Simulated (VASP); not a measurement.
These are PBE GGA, VASP's PBE PAW potentials (set 64) (plane waves; VASP 6.6.1) values and carry that method's errors.

The input files of a VASP run:

KPOINTS:
```
Automatic mesh
0
Gamma
5 5 5
0 0 0
```

### INCAR
```
ALGO=Exact
EDIFF=1E-8
ENCUT=500
GGA=PE
ISMEAR=0
LASPH=.True.
LCHARG=.False.
LOPTICS=.True.
LREAL=.False.
LWAVE=.True.
NBANDS=88
NELM=1
PREC=Normal
SIGMA=0.01
SYSTEM=YN
```

**POSCAR**
```
YN
1.0
  0.0000000000   2.4483600000   2.4483600000
  2.4483600000   0.0000000000   2.4483600000
  2.4483600000   2.4483600000   0.0000000000
Y N
1 1
direct
  0.0000000000   0.0000000000   0.0000000000
  0.5000000000   0.5000000000   0.5000000000
```

POTCAR, in this order: Y_sv_GW N_GW_new (PBE.64 set). Program: vasp_std. Read from the step before: WAVECAR.

What VASP printed:

### OUTCAR
```
 ion  position               nearest neighbor table
   1  0.000  0.000  0.000-
   2  0.500  0.500  0.500-
  LATTYP: Found a face centered cubic cell.
 ALAT       =     4.8967200000
 Subroutine PRICEL returns:
 Original cell was already a primitive cell.
 Subroutine GETGRP returns: Found 48 space group operations
The static configuration has the point symmetry O_h .
The dynamic configuration has the point symmetry O_h .
 Subroutine INISYM returns: Found 48 space group operations
 Subroutine IBZKPT returns following result:
 Found     10 irreducible k-points:

 Following reciprocal coordinates:
            Coordinates               Weight
  0.000000  0.000000  0.000000      1.000000
  0.200000  0.000000  0.000000      8.000000
  0.400000  0.000000  0.000000      8.000000
  0.200000  0.200000  0.000000      6.000000
  0.400000  0.200000  0.000000     24.000000
 -0.400000  0.200000  0.000000     24.000000
 -0.200000  0.200000  0.000000     12.000000
  0.400000  0.400000  0.000000      6.000000
 -0.400000  0.400000  0.000000     12.000000
 -0.400000  0.400000  0.200000     24.000000
   k-points           NKPTS =     10   k-points in BZ     NKDIM =     10   number of bands    NBANDS=     88
   number of dos      NEDOS =    301   number of ions     NIONS =      2
   total plane-waves  NPLWV =   8000
   dimension x,y,z NGX =    20 NGY =   20 NGZ =   20
   dimension x,y,z NGXF=    40 NGYF=   40 NGZF=   40
   ions per type =               1   1
   PREC   = normal    normal or accurate (medium, high low for compatibility)
   ISTART =      1    job   : 0-new  1-cont  2-samecut
   ICHARG =      0    charge: 1-file 2-atom 10-const
   ISPIN  =      1    spin polarized calculation?
   LNONCOLLINEAR =      F non collinear calculations
   LSORBIT =      F    spin-orbit coupling
   INIWAV =      1    electr: 0-lowe 1-rand  2-diag
   ENCUT  =  500.0 eV  36.75 Ry    6.06 a.u.   6.31  6.31  6.31*2*pi/ulx,y,z
   NELM   =      1;   NELMIN=  2; NELMDL=  0     # of ELM steps
   EDIFF  = 0.1E-07   stopping-criterion for ELM
   LREAL  =      F    real-space projection
   NLSPLINE    = F    spline interpolate recip. space projectors
   LMAXMIX     =    2 max onsite mixed and CHGCAR
   VOSKOWN=      0    Vosko Wilk Nusair interpolation
   EDIFFG = 0.1E-06   stopping-criterion for IOM
   NSW    =      0    number of steps for IOM
   NBLOCK =      1;   KBLOCK =      1    inner block; outer block
   IBRION =     -1    ionic relax: 0-MD 1-quasi-New 2-CG
   NFREE  =      0    steps in history (QN), initial steepest desc. (CG)
   ISIF   =      2    stress and relaxation
   ISYM   =      2    0-nonsym 1-usesym 2-fastsym
   TEIN   =    0.0    initial temperature
   TEBEG  =    0.0;   TEEND  =   0.0 temperature during run
   SMASS  =  -3.00    Nose mass-parameter (am)
   PSTRESS=    0.0 pullay stress
   NELECT =      16.0000    total number of electrons
   EFERMI =   0.00;   METHOD = LEGACY
   ISMEAR =     0;   SIGMA  =   0.01  broadening in eV -4-tet -1-fermi 0-gaus
   IALGO  =     90    algorithm
   LDIAG  =      T    sub-space diagonalisation (order eigenvalues)
   IMIX   =      4    mixing-type and parameters
     AMIX     =   0.40;   BMIX     =  1.00
     AMIX_MAG =   1.60;   BMIX_MAG =  1.00
     AMIN     =   0.10
   GGA     = PE    functional components
   VOSKOWN =     0    Vosko Wilk Nusair interpolation
   LHFCALC =     F    Hartree Fock is set to
   LHFONE  =     F    Hartree Fock one center treatment
   AEXX    =    0.0000 exact exchange contribution
   IVDW    =     0    specifies the selected vdW correction
   LEPSILON=     F    determine dielectric tensor
   LRPA    =     F    only Hartree local field effects (RPA)
  energy-cutoff  :      500.00
...
```

File OSZICAR:
```
       N       E                     dE             d eps       ncg     rms          rms(c)
DIA:   1    -0.203531196730E+02   -0.20353E+02    0.00000E+00     0   0.000E+00
   1 F= -.20353120E+02 E0= -.20353120E+02  d E =-.750036-133
 imaginary and real dielectric function
```

File OUTCAR:
```


 plasma frequency squared (from intraband transitions) (eV^2)
  --------------------------------------------------------------------------------------
       0.000       0.000       0.000
       0.000       0.000       0.000
      -0.000       0.000       0.000

 plasma frequency squared (from interband transitions, int dw w eps(2)(w)) (eV^2)
  --------------------------------------------------------------------------------------
     722.844       0.000      -0.000       0.000      -0.000      -0.000
      -0.000      -0.000     722.844       0.000      -0.000      -0.000
      -0.000       0.000      -0.000       0.000     722.844       0.000
```
(Selected blocks of OUTCAR.)

OUTCAR:
```
 val. band max:        8.0882441318   @ k =   0.0000   0.0000   0.0000

 cond. band min:       8.4451169244   @ k =   0.4000   0.4000   0.0000



 k-point     1 :       0.0000    0.0000    0.0000
  band No.  band energies     occupation
      1     -32.7699      2.00000
      2     -12.4230      2.00000
      3     -12.4230      2.00000
      4     -12.4230      2.00000
      5      -4.7909      2.00000
      6       8.0882      2.00000
      7       8.0882      2.00000
      8       8.0882      2.00000
      9      11.1883      0.00000
     10      11.1883      0.00000
     11      11.1883      0.00000
     12      12.2004      0.00000
     13      13.1584      0.00000
     14      13.1584      0.00000
     15      18.8726      0.00000
     16      31.3053      0.00000
     17      31.3053      0.00000
     18      31.3053      0.00000
     19      32.2921      0.00000
     20      32.2921      0.00000
     21      32.2921      0.00000
     22      35.7132      0.00000
     23      35.7133      0.00000
     24      35.7133      0.00000
     25      37.1993      0.00000
     26      37.1993      0.00000
     27      40.5290      0.00000
     28      40.5290      0.00000
     29      40.5290      0.00000
     30      42.1090      0.00000
     31      48.8552      0.00000
     32      48.8552      0.00000
     33      53.2041      0.00000
     34      54.3219      0.00000
     35      54.3219      0.00000
     36      54.3219      0.00000
     37      54.5149      0.00000
     38      54.5149      0.00000
     39      54.5149      0.00000
     40      57.5120      0.00000
     41      60.6309      0.00000
     42      60.6309      0.00000
     43      60.6310      0.00000
     44      63.5765      0.00000
     45      63.5765      0.00000
     46      63.5765      0.00000
     47      65.4014      0.00000
     48      65.4014      0.00000
     49      65.4014      0.00000
     50      65.4663      0.00000
     51      65.4663      0.00000
     52      65.4663      0.00000
...
```

The density is held fixed in this step, so its total energy and stress have no physical meaning.

The structure comes from a computed database's YN entry (Fm-3m); how it stands against other phases isn't given here. The cell was not relaxed at this level. The k-mesh is coarse (spacing up to 0.44 per Å, 2π included), so the numbers may not be converged in it.
